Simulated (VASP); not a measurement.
Output of a VASP run:

File OSZICAR:
```
       N       E                     dE             d eps       ncg     rms          rms(c)
DAV:   1     0.407653832837E+01    0.40765E+01   -0.28011E+03   320   0.725E+02
DAV:   2    -0.103897348738E+02   -0.14466E+02   -0.13731E+02   464   0.679E+01
DAV:   3    -0.107088564920E+02   -0.31912E+00   -0.31912E+00   368   0.107E+01
DAV:   4    -0.107115917575E+02   -0.27353E-02   -0.27353E-02   536   0.998E-01
DAV:   5    -0.107115939298E+02   -0.21722E-05   -0.21722E-05   400   0.262E-02    0.383E+00
DAV:   6    -0.101699378728E+02    0.54166E+00   -0.12869E+00   344   0.483E+00    0.215E+00
DAV:   7    -0.100825722933E+02    0.87366E-01   -0.41660E-01   448   0.287E+00    0.101E+00
DAV:   8    -0.100780114274E+02    0.45609E-02   -0.97001E-03   352   0.734E-01    0.198E-01
DAV:   9    -0.100779562659E+02    0.55162E-04   -0.23504E-04   512   0.910E-02    0.110E-01
DAV:  10    -0.100779633817E+02   -0.71158E-05   -0.42209E-05   392   0.358E-02    0.558E-02
DAV:  11    -0.100779625245E+02    0.85719E-06   -0.35909E-06   456   0.105E-02    0.118E-02
DAV:  12    -0.100779625036E+02    0.20893E-07   -0.37321E-07   368   0.334E-03
   1 F= -.10077963E+02 E0= -.10077934E+02  d E =-.565659E-04
```

OUTCAR:
```
------------------------ aborting loop because EDIFF is reached ----------------------------------------
  FORCE on cell =-STRESS in cart. coord.  units (eV):
  Direction    XX          YY          ZZ          XY          YZ          ZX
  --------------------------------------------------------------------------------------
  Total        1.5160536      1.5160536      1.5160536      0.0000000      0.0000000     -0.0000000
  in kB       42.3377063     42.3377063     42.3377063      0.0000000      0.0000000     -0.0000000
  external PRESSURE =      42.3377063 kB  Pullay stress =       0.0000000 kB
  volume of cell :       57.37
      direct lattice vectors                 reciprocal lattice vectors
     0.000000000  3.061182868  3.061182868    -0.163335554  0.163335554  0.163335554
     3.061182868  0.000000000  3.061182868     0.163335554 -0.163335554  0.163335554
     3.061182868  3.061182868  0.000000000     0.163335554  0.163335554 -0.163335554
  FREE ENERGIE OF THE ION-ELECTRON SYSTEM (eV)
  ---------------------------------------------------
  free  energy   TOTEN  =       -10.0779625036 eV

  energy  without entropy=      -10.0779059377  energy(sigma->0) =      -10.07793422
```
(Selected blocks of OUTCAR.)

File POSCAR:
```
Mg2Si
1
    0.0000000000     3.0611828678     3.0611828678
    3.0611828678     0.0000000000     3.0611828678
    3.0611828678     3.0611828678     0.0000000000
Mg Si
2 1
Direct
  0.2500000000   0.2500000000   0.2500000000
  0.7500000000   0.7500000000   0.7500000000
  0.0000000000   0.0000000000   0.0000000000
```

### Question
Write an INCAR and KPOINTS that could have produced this output.

### Answer
One answer among several that fit: the input of the run itself, LDA (Ceperley-Alder, Perdew-Zunger), plane waves, VASP's LDA PAW potentials (set 64).

**INCAR**
```
NELM = 100
EDIFF = 1E-7
LWAVE = .False.
ISMEAR = 0   # Gaussian
PREC = Accurate
LCHARG = .False.
LREAL = .False.   # projection in real space or not
SYSTEM = Mg2Si
ISIF = 2   # forces and stress, cell fixed
ENCUT = 520
ALGO = Normal
LASPH = .True.   # aspherical one-centre terms
SIGMA = 0.05
```

### KPOINTS
```
Automatic
0
Gamma
  7 7 7
0 0 0
```

POTCAR, in this order: Mg Si (LDA.64 set). Program: vasp_std.

The compound is Mg2Si in the antifluorite structure. This cell is one point of a volume scan, at 0.94 of the reference volume.
